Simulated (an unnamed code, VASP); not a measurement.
# Two plane-wave programs on PPt

INCAR

```
PREC = Accurate
ENCUT = 600
EDIFF = 1E-7
ISMEAR = 1
SIGMA = 0.1791
LREAL = False
LASPH = True
NELM = 100
ALGO = Normal
ISIF = 3
LWAVE = False
LCHARG = False
GGA = PE
IBRION = 2
NSW = 60
EDIFFG = -0.01
```

File KPOINTS:

```
regular mesh
0
Gamma
  6 6 6
```

Contents of POSCAR:

```
PPt
1.0
    0.0000000000      2.5668490000      2.5668490000
    2.5668490000      0.0000000000      2.5668490000
    2.5668490000      2.5668490000      0.0000000000
P Pt
1 1
Direct
    0.0000000000      0.0000000000      0.0000000000
    0.5000000000      0.5000000000      0.5000000000
```

Input for the unnamed code:

```yaml
crystal:
  lattice:
    - [0.0, 2.566849, 2.566849]
    - [2.566849, 0.0, 2.566849]
    - [2.566849, 2.566849, 0.0]
  atoms:
    - { symbol: P, position: [0.0, 0.0, 0.0] }
    - { symbol: Pt, position: [0.5, 0.5, 0.5] }
  symmetry: { tolerance: 0.0003 }
kpoints:
  mp_grid: { grid: [6, 6, 6], shift: [0, 0, 0] }
magnetization:
  spin_polarized: false
scf:
  occupations: { method: cold, width: 0.1791 }
hamiltonian:
  pseudopotentials: { kind: paw }
  xc: pbe
basis:
  ecutwfc: 420
output:
  forces: true
  stress: true
  eigenvalues: true
relax:
  max_steps: 40
  cell: {}
```

The cell was built by a generator and needn't be a form met in nature.

Alike in both runs: task relaxation of cell and atoms; functional PBE; k mesh 6 × 6 × 6; no spin polarisation.

|  | VASP | unnamed code |
| --- | --- | --- |
| version | VASP 6.6.1 | unnamed code |
| potentials or method | VASP PAW PBE potentials, release 64 (P, Pt) | PAW plane waves |
| plane-wave cutoff (eV) | 600 | 420 |
| occupations | methfessel-paxton of order 1, width 0.1791 eV | cold, width 0.1791 eV |
| valence electrons in the cell | 15 | 23 |

```tsv
	VASP	unnamed code	unnamed code less VASP
gap on the k mesh at the Fermi level, each at its own relaxed structure (eV)	none	none	-
relaxed volume (Å³/atom)	15.77	15.78	+0.010
relaxed cell length with the largest relative difference (Å)	3.547	3.548	+0.0008
energy change over the relaxation (meV/atom)	-39	-38	+0.7
```

A gap of «none» marks a metal or a gap that the smearing closes. The two sets of potentials don't hold the same shells in valence.

The runs have no spin-orbit coupling, so splittings on Pt are missing.
